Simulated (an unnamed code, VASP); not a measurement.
**ZnC2: VASP beside the unnamed code**

```xyz
3
Lattice="-2.1484 2.1484 2.5134 2.1484 -2.1484 2.5134 2.1484 2.1484 -2.5134" Properties=species:S:1:pos:R:3 pbc="T T T"
Zn    0.0000    0.0000    0.0000
C     0.0000    0.0000    3.1332
C     0.0000    0.0000    1.8936
```

The cell comes from a database or a generator and needn't be the stable form of this composition.

Alike in both runs: functional PBE; k mesh 8 × 8 × 8; occupations gaussian, width 0.02 eV; no spin polarisation.

The unnamed code relaxed the structure, and its values are those at the end. VASP's run is a single point on that final structure, the one shown.

|  | VASP | unnamed code |
| --- | --- | --- |
| version | VASP 6.6.1 | unnamed code |
| potentials or method | VASP PAW PBE potentials, release 64 (Zn, C) | scalar-relativistic, plane waves, PAW |
| plane-wave cutoff (eV) | 520 | 420 |
| valence electrons in the cell | 20 | 20 |

The unnamed code gave:

| Quantity | Value |
| --- | --- |
| gap on the k mesh at the Fermi level (eV) | 3.71 |
| least direct gap on the mesh (eV) | 3.96 |
| pressure (GPa) | 0.0 |
| rms of the force components (eV/Å) | 0.000 |

Task: What did VASP give for the same quantities?

Result: gap on the k mesh at the Fermi level (eV): 3.72; least direct gap on the mesh (eV): 3.98; pressure (GPa): 0.3; rms of the force components (eV/Å): 0.022.

Caveats: the standard files for N, O and F lose accuracy on very short bonds. A k mesh can miss the band edges. PBE gaps usually lie below the measured ones, often by a third to a half.
